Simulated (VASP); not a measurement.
Output of a VASP run:

### OSZICAR
```
       N       E                     dE             d eps       ncg     rms          rms(c)
DAV:   1     0.629374024605E+00    0.62937E+00   -0.35911E+03  2768   0.744E+02
DAV:   2    -0.182640628209E+02   -0.18893E+02   -0.17873E+02  4400   0.109E+02
DAV:   3    -0.185317939702E+02   -0.26773E+00   -0.26773E+00  3272   0.143E+01
DAV:   4    -0.185328795783E+02   -0.10856E-02   -0.10856E-02  4600   0.928E-01
DAV:   5    -0.185328802335E+02   -0.65516E-06   -0.65509E-06  3296   0.136E-02    0.532E+00
DAV:   6    -0.175066265987E+02    0.10263E+01   -0.40703E+00  2848   0.113E+01    0.217E+00
DAV:   7    -0.174503264181E+02    0.56300E-01   -0.15574E-01  4408   0.319E+00    0.127E+00
DAV:   8    -0.174410231023E+02    0.93033E-02   -0.10327E-02  2832   0.145E+00    0.147E-01
DAV:   9    -0.174410632502E+02   -0.40148E-04   -0.98413E-05  4888   0.959E-02    0.111E-01
DAV:  10    -0.174411034962E+02   -0.40246E-04   -0.13697E-04  3016   0.996E-02    0.108E-02
DAV:  11    -0.174411013734E+02    0.21229E-05   -0.16009E-05  3312   0.260E-02    0.392E-03
DAV:  12    -0.174411018759E+02   -0.50257E-06   -0.12110E-06  2928   0.100E-02
   1 F= -.17441102E+02 E0= -.17441102E+02  d E =-.752958E-07
```

OUTCAR:
```
------------------------ aborting loop because EDIFF is reached ----------------------------------------
  FORCE on cell =-STRESS in cart. coord.  units (eV):
  Direction    XX          YY          ZZ          XY          YZ          ZX
  --------------------------------------------------------------------------------------
  Total       -0.2416896     -0.3041932     -0.3030846      0.0274947      0.1129997      0.0128625
  in kB      -18.9478261    -23.8479381    -23.7610295      2.1555106      8.8588802      1.0083873
  external PRESSURE =     -22.1855979 kB  Pullay stress =       0.0000000 kB
  volume of cell :       20.44
      direct lattice vectors                 reciprocal lattice vectors
     0.000000000  2.170000000  2.170000000    -0.230414747  0.230414747  0.230414747
     2.170000000  0.000000000  2.170000000     0.230414747 -0.230414747  0.230414747
     2.170000000  2.170000000  0.000000000     0.230414747  0.230414747 -0.230414747
  FREE ENERGIE OF THE ION-ELECTRON SYSTEM (eV)
  ---------------------------------------------------
  free  energy   TOTEN  =       -17.4411018759 eV

  energy  without entropy=      -17.4411018006  energy(sigma->0) =      -17.44110184
```
(Selected blocks of OUTCAR.)

### POSCAR
```
Be2C
1
    0.0000000000     2.1700000000     2.1700000000
    2.1700000000     0.0000000000     2.1700000000
    2.1700000000     2.1700000000     0.0000000000
Be C
2 1
Direct
  0.2435380000   0.2553660000   0.2535500000
  0.7530170000   0.7424980000   0.7436920000
  0.0034460000   0.0021360000   0.0027580000
```

Q: Reconstruct the remaining input files.

A: Several could match; the one computed here: the input of the run itself, PBE GGA, plane waves, VASP's PBE PAW potentials (set 64).

**KPOINTS**
```
Automatic mesh
0
Gamma
7 7 7
0 0 0
```

### INCAR
```
SYSTEM  =  Be2C
PREC  =  Accurate
ALGO  =  Normal   ! blocked Davidson
LCHARG  =  .FALSE.
GGA  =  PE   ! PBE
ISIF  =  2   ! forces and stress, cell fixed
LWAVE  =  .FALSE.
ENCUT  =  400   ! plane-wave cut-off (eV)
ISMEAR  =  -1
NELM  =  100   ! most electronic steps
LREAL  =  .FALSE.   ! projection in real space or not
EDIFF  =  1E-6
SIGMA  =  0.05   ! width (eV)
LASPH  =  .TRUE.
```

POTCAR, in this order: Be C (PBE.64 set). Program: vasp_std.

At this cut-off the stress carries a Pulay error, which pulls relaxed volumes low.

The structure is a typed Be2C crystal (Fm-3m). The cell was not relaxed at this level, atoms are displaced from their ideal sites.
